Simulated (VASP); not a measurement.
VASP ran on this input.

### KPOINTS
```
Regular mesh
0
gamma
 7 7 1
```

POSCAR:
```
WS2
1.0
  3.5177410000   0.0000000000   0.0000000000
 -1.7588710000   3.0464530000   0.0000000000
  0.0000000000   0.0000000000  16.9184800000
W S
1 2
direct
  0.0000000000   0.0000000000   0.5000000000
  0.3333330000   0.6666670000   0.5862510000
  0.6666670000   0.3333330000   0.4137490000
```

**INCAR**
```
LWAVE  =  .FALSE.
SYSTEM  =  WS2
SIGMA  =  0.05   ! width (eV)
ENCUT  =  300   ! plane-wave cut-off (eV)
LCHARG  =  .FALSE.
GGA  =  PE   ! PBE
ISIF  =  2   ! forces and stress, cell fixed
NELM  =  100   ! most electronic steps
PREC  =  Accurate
EDIFF  =  1E-6
LMAXMIX  =  6   ! l cut-off of mixed one-centre charges
LASPH  =  .TRUE.
ALGO  =  Normal   ! blocked Davidson
ISMEAR  =  -1   ! Fermi-Dirac
LREAL  =  .FALSE.   ! projection in real space or not
```

POTCAR, in this order: W_sv S (PBE.64 set). Program: vasp_std.

Task: Write an equivalent input for Quantum ESPRESSO's pw.x.

Result: One equivalent input (not run):
```
&CONTROL
  calculation = 'scf'
  pseudo_dir = './pseudo'
  outdir = './out'
  tprnfor = .true.
  tstress = .true.
/
&SYSTEM
  ibrav = 0
  nat = 3
  ntyp = 2
  ecutwfc = 74
  occupations = 'smearing'
  smearing = 'fermi-dirac'
  degauss = 0.003675
  input_dft = 'pbe'
/
&ELECTRONS
  conv_thr = 7.3e-08
  electron_maxstep = 100
/
ATOMIC_SPECIES
  W 183.840 W.upf
  S 32.060 S.upf
CELL_PARAMETERS angstrom
     3.5177410    0.0000000    0.0000000
    -1.7588710    3.0464530    0.0000000
     0.0000000    0.0000000   16.9184800
ATOMIC_POSITIONS crystal
  W    0.0000000  0.0000000  0.5000000
  S    0.3333330  0.6666670  0.5862510
  S    0.6666670  0.3333330  0.4137490
K_POINTS automatic
  7 7 1 0 0 0
```
The two are equivalent in intent, not identical: the potentials are each code's own (VASP's PAW set, PseudoDojo norm-conserving files in pw.x), so ENCUT and ecutwfc are chosen apart and not converted; conv_thr bounds pw.x's estimated SCF error, while EDIFF bounds the energy change between steps.

The cell is a sheet with vacuum, built from a generated structure.
